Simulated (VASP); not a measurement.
A periodic (110) film of AlAs (zinc blende), modelled as strained bulk without vacuum, under uniaxial in-plane strain along [001]. The other in-plane axis is held fixed, normal axis and ions relaxed with LDA. Gaps from mBJ in VASP (PAW), over mesh and path in the film cell's folded zone.

```json
[
 {"strain (%)": "-1", "gap (eV)": "2.001"},
 {"strain (%)": "+1", "gap (eV)": "2.127"}
]
```

Q: Take the line through the two rows and predict the gap at +2 %.

A: The slope is 0.063 eV per cent, which gives 2.064 + (0.063)(+2) = 2.19 eV. The run gave 2.08 eV, -0.11 eV from the line, so the dependence isn't linear over this range; another valley or band may have taken over.

The compound is AlAs in the zinc blende structure.
